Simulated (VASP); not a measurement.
# CsCu4S3 (P1) in VASP: a series of runs, part 2 of 2

VASP 6.6.1. The steps go on from the part before.

### Step 3. Single point, r2SCAN

Input file POSCAR:

```
CsCu4S3
1.0
    4.0211500000     -0.0221220000     -0.0154730000
   -0.0221220000      3.9130480000      0.0100990000
   -0.0377700000      0.0246510000      9.5184230000
Cs Cu S
1 4 3
Direct
    0.3759190000      0.0092050000      0.7586170000
    0.8716850000      0.0356520000      0.3960200000
    0.8552650000      0.0081440000      0.1050720000
    0.3761390000      0.5391510000      0.1051370000
    0.3506640000      0.5028100000      0.4005570000
    0.8595050000      0.5254780000      0.9881770000
    0.8731350000      0.5055350000      0.5351290000
    0.3653130000      0.0149490000      0.2624940000
```

Input file INCAR.step1:

```
SYSTEM = CsCu4S3
PREC = Accurate
ENCUT = 520
ISMEAR = -1
SIGMA = 0.15
LREAL = .False.
LASPH = .True.
NELM = 100
NBANDS = 46
GGA = PE
ALGO = Normal
EDIFF = 1E-4
LWAVE = .True.
LCHARG = .False.
```

Input file INCAR.step2:

```
SYSTEM = CsCu4S3
PREC = Accurate
ENCUT = 520
EDIFF = 1E-6
ISMEAR = -1
SIGMA = 0.15
LREAL = .False.
LASPH = .True.
NELM = 100
ALGO = Normal
ISIF = 2
LWAVE = .False.
LCHARG = .False.
METAGGA = R2SCAN
LMIXTAU = .True.
NBANDS = 46
ISTART = 1
```

Input file KPOINTS:

```
Automatic mesh
0
Gamma
  3 3 1
  0 0 0
```

Potentials or basis: VASP PAW PBE potentials, release 64 (Cs_sv, Cu, S).

On the command line:

```sh
$ cat potpaw_PBE.64/Cs_sv/POTCAR potpaw_PBE.64/Cu/POTCAR potpaw_PBE.64/S/POTCAR > POTCAR
$ cp INCAR.step1 INCAR
$ mpirun -np 1 vasp_std > vasp.out
$ cp INCAR.step2 INCAR
$ mpirun -np 1 vasp_std > vasp.out
```

OUTCAR:

```text
SYSTEM = CsCu4S3
   PREC = Accurate
   ENCUT = 520
   EDIFF = 1E-6
   ISMEAR = -1
   LREAL = .False.
   LASPH = .True.
   NELM = 100
   ISIF = 2
   METAGGA = R2SCAN
   ISTART = 1

 ion  position               nearest neighbor table
   1  0.376  0.009  0.759-
   2  0.872  0.036  0.396-   7 2.27   8 2.37   8 2.39   7 2.46   5 2.64   3 2.77
   3  0.855  0.008  0.105-   6 2.20   6 2.30   8 2.49   8 2.53   4 2.65   2 2.77
   4  0.376  0.539  0.105-   6 2.25   6 2.35   8 2.40   8 2.53   3 2.65
   5  0.351  0.503  0.401-   7 2.32   8 2.32   8 2.39   7 2.45   2 2.64
   6  0.860  0.525  0.988-   3 2.20   4 2.25   3 2.30   4 2.35
   7  0.873  0.506  0.535-   2 2.27   5 2.32   5 2.45   2 2.46
   8  0.365  0.015  0.262-   5 2.32   2 2.37   5 2.39   2 2.39   4 2.40   3 2.49   3 2.53   4 2.53

  LATTYP: Found a triclinic cell.
 ALAT       =     4.0212406194
 B/A-ratio  =     0.9731135075
 C/A-ratio  =     2.3670629934
 COS(alpha) =     0.0051929470
 COS(beta)  =     0.0078299818
 COS(gamma) =     0.0111642684

  Lattice vectors:

 A1 = (   4.0211500000,  -0.0221220000,  -0.0154730000)
 A2 = (   0.0221220000,  -3.9130480000,  -0.0100990000)
 A3 = (   0.0377700000,  -0.0246510000,  -9.5184230000)

Analysis of symmetry for initial positions (statically):
=====================================================================
 Subroutine PRICEL returns:
 Original cell was already a primitive cell.

 Routine SETGRP: Setting up the symmetry group for a
 triclinic supercell.

 Subroutine GETGRP returns: Found  1 space group operations
 (whereof  1 operations were pure point group operations)
 out of a pool of  2 trial point group operations.

The static configuration has the point symmetry C_1 .

Analysis of symmetry for dynamics (positions and initial velocities):
=====================================================================
 Subroutine PRICEL returns:
 Original cell was already a primitive cell.

 Routine SETGRP: Setting up the symmetry group for a
 triclinic supercell.

 Subroutine GETGRP returns: Found  1 space group operations
 (whereof  1 operations were pure point group operations)
 out of a pool of  2 trial point group operations.

The dynamic configuration has the point symmetry C_1 .

 Subroutine INISYM returns: Found  1 space group operations
 (whereof  1 operations are pure point group operations),
 and found     1 'primitive' translations

----------------------------------------------------------------------------------------

                                     Primitive cell

  volume of cell :     149.7640

  direct lattice vectors                    reciprocal lattice vectors
     4.021150000 -0.022122000 -0.015473000     0.248696582  0.001403442  0.000983217
    -0.022122000  3.913048000  0.010099000     0.001403442  0.255564888 -0.000656298
    -0.037770000  0.024651000  9.518423000     0.000402788 -0.000268872  0.105061715

  length of vectors
     4.021240619  3.913123563  9.518529858     0.248702485  0.255569584  0.105062831

  position of ions in fractional coordinates (direct lattice)
     0.375919000  0.009205000  0.758617000
     0.871685000  0.035652000  0.396020000
     0.855265000  0.008144000  0.105072000
     0.376139000  0.539151000  0.105137000
[... 44 lines left out ...]
  0.000000  0.000000  0.000000      1.000000
  0.333333 -0.000000  0.000000      2.000000
 -0.000000  0.333333  0.000000      2.000000
  0.333333  0.333333  0.000000      2.000000
 -0.333333  0.333333  0.000000      2.000000
   k-points           NKPTS =      5   k-points in BZ     NKDIM =      5   number of bands    NBANDS=     46
   number of dos      NEDOS =    301   number of ions     NIONS =      8
   total plane-waves  NPLWV =  64800
   dimension x,y,z NGX =    30 NGY =   30 NGZ =   72
   dimension x,y,z NGXF=    60 NGYF=   60 NGZF=  144
   ions per type =               1   4   3
   NGX,Y,Z   is equivalent  to a cutoff of  12.40, 12.75, 12.58 a.u.
   NGXF,Y,Z  is equivalent  to a cutoff of  24.81, 25.49, 25.15 a.u.
 SYSTEM =  CsCu4S3
   PREC   = accura    normal or accurate (medium, high low for compatibility)
   ISTART =      1    job   : 0-new  1-cont  2-samecut
   ICHARG =      0    charge: 1-file 2-atom 10-const
   ISPIN  =      1    spin polarized calculation?
   LNONCOLLINEAR =      F non collinear calculations
   LSORBIT =      F    spin-orbit coupling
   LASPH  =      T    aspherical Exc in radial PAW
   ENCUT  =  520.0 eV  38.22 Ry    6.18 a.u.   7.48  7.28 17.70*2*pi/ulx,y,z
   NELM   =    100;   NELMIN=  2; NELMDL=  0     # of ELM steps
   EDIFF  = 0.1E-05   stopping-criterion for ELM
   LREAL  =      F    real-space projection
   EDIFFG = 0.1E-04   stopping-criterion for IOM
   NSW    =      0    number of steps for IOM
   IBRION =     -1    ionic relax: 0-MD 1-quasi-New 2-CG
   NFREE  =      0    steps in history (QN), initial steepest desc. (CG)
   ISIF   =      2    stress and relaxation
   ISYM   =      2    0-nonsym 1-usesym 2-fastsym
   POTIM  = 0.5000    time-step for ionic-motion
   TEBEG  =    0.0;   TEEND  =   0.0 temperature during run
   PSTRESS=    0.0 pullay stress
   NELECT =      71.0000    total number of electrons
   NUPDOWN=      -1.0000    fix difference up-down
   EMIN   =  10.00;   EMAX   =-10.00  energy-range for DOS
   EFERMI =   0.00;   METHOD = LEGACY
   ISMEAR =    -1;   SIGMA  =   0.15  broadening in eV -4-tet -1-fermi 0-gaus
   EFERMI_NEDOS =   21; number of points for ismear=-14 and -15
   IALGO  =     38    algorithm
   IMIX   =      4    mixing-type and parameters
     AMIX     =   0.40;   BMIX     =  1.00
     AMIX_MAG =   1.60;   BMIX_MAG =  1.00
  volume/ion in A,a.u.               =      18.72       126.33
  Fermi-wavevector in a.u.,A,eV,Ry     =   1.276513  2.412259 22.170484  1.629485
  Thomas-Fermi vector in A             =   2.409165
   LORBIT       =      0    0 simple, 1 ext, 2 COOP (PROOUT), +10 PAW based schemes
   METAGGA = R2SCAN    functional components
   LHFCALC =     F    Hartree Fock is set to
   AEXX    =    0.0000 exact exchange contribution
   IVDW    =     0    specifies the selected vdW correction
   LEPSILON=     F    determine dielectric tensor
   LRPA    =     F    only Hartree local field effects (RPA)
 non-spin polarized calculation
  energy-cutoff  :      520.00
  volume of cell :      149.76
 maximum number of plane-waves:      4041
 NGX is ok and might be reduce to    30
   NGX = 15   NGY = 15   NGZ = 35

 number of electron      71.0000016 magnetization

 Free energy of the ion-electron system (eV)
  ---------------------------------------------------
  ext. energy  EPLUGINS =         0.00000000
  ---------------------------------------------------
  free energy    TOTEN  =       -96.55669346 eV

  energy without entropy =      -96.32127874  energy(sigma->0) =      -96.43898610

 E-fermi :   5.1076     XC(G=0): -10.8381

 val. band max:        4.9960239223   @ k =   0.3333  -0.0000   0.0000
 cond. band min:       5.2213955370   @ k =   0.0000   0.0000   0.0000
 fundamental gap:      0.2253716147
 Fermi energy:         5.1075954597

 k-point     1 :       0.0000    0.0000    0.0000
  band No.  band energies     occupation
      1     -17.5289      2.00000
      2     -10.1743      2.00000
      3      -9.0875      2.00000
      4      -8.4894      2.00000
      5      -3.9153      2.00000
      6      -3.5796      2.00000
[... 234 lines left out ...]
     45      11.7728      0.00000
     46      11.9333      0.00000

------------------------ aborting loop because EDIFF is reached ----------------------------------------

  FORCE on cell =-STRESS in cart. coord.  units (eV):
  Direction    XX          YY          ZZ          XY          YZ          ZX
  --------------------------------------------------------------------------------------
  -------------------------------------------------------------------------------------
  Total       -0.9520509      1.4890405      1.0307605      0.2541699      1.1389556     -0.5491560
  in kB      -10.1850525     15.9297748     11.0270895      2.7191134     12.1845617     -5.8748779
  external PRESSURE =       5.5906039 kB  Pullay stress =       0.0000000 kB

 VOLUME and BASIS-vectors are now :
 -----------------------------------------------------------------------------
  energy-cutoff  :      520.00
  volume of cell :      149.76
      direct lattice vectors                 reciprocal lattice vectors
     4.021150000 -0.022122000 -0.015473000     0.248696582  0.001403442  0.000983217
    -0.022122000  3.913048000  0.010099000     0.001403442  0.255564888 -0.000656298
    -0.037770000  0.024651000  9.518423000     0.000402788 -0.000268872  0.105061715

 POSITION                                       TOTAL-FORCE (eV/Angst)
 -----------------------------------------------------------------------------------
      1.48277      0.04640      7.21511        -0.056179      0.035341     -0.084155
      3.48943      0.12999      3.75636        -0.103630     -0.350120      0.312229
      3.43500      0.01554      0.98697         0.041086      0.471768      0.214703
      1.49661      2.10399      1.00036        -0.321921     -0.088179      0.078672
      1.38382      1.96964      3.81232         0.214203      0.185131      0.352893
      3.40725      2.06157      9.39789         0.373641     -0.536581     -0.229948
      3.47961      1.97206      5.08518        -0.209900      0.375383     -0.410077
      1.45873      0.05689      2.49303         0.062699     -0.092744     -0.234317
 -----------------------------------------------------------------------------------
    total drift:                               -0.030354      0.024680     -0.007985

  FREE ENERGIE OF THE ION-ELECTRON SYSTEM (eV)
  ---------------------------------------------------
  free  energy   TOTEN  =       -96.5566934615 eV

  energy  without entropy=      -96.3212787400  energy(sigma->0) =      -96.43898610
```

It took 3.4 min on 1 thread of Intel Xeon Platinum 8488C (Sapphire Rapids), shared host; peak memory 0.26 GiB.

What came out:

* Free energy: -96.5567 eV
* Pressure: 0.6 GPa
* Largest force: 0.693 eV/Å
* Band gap on the k mesh: zero (an odd number of electrons rules out a gap without spin polarisation)

Forces on the atoms (eV/Å):
```
Cs  -0.056  0.035 -0.084
Cu  -0.104 -0.350  0.312
Cu   0.041  0.472  0.215
Cu  -0.322 -0.088  0.079
Cu   0.214  0.185  0.353
S    0.374 -0.537 -0.230
S   -0.210  0.375 -0.410
S    0.063 -0.093 -0.234
```

Caveat: the k points lie up to 0.66 Å⁻¹ apart, too coarse for converged energies and pressures of a metal; the PAW data sets were made with another functional, which shifts forces and pressure a little; spin-orbit coupling is left out, which moves the levels of the heavy elements. With open d or f shells a metallic result of r2SCAN can be an artefact of self-interaction; +U or a hybrid may open a gap.

The gap in the log of VASP goes by the Fermi energy; the results here count the filled bands.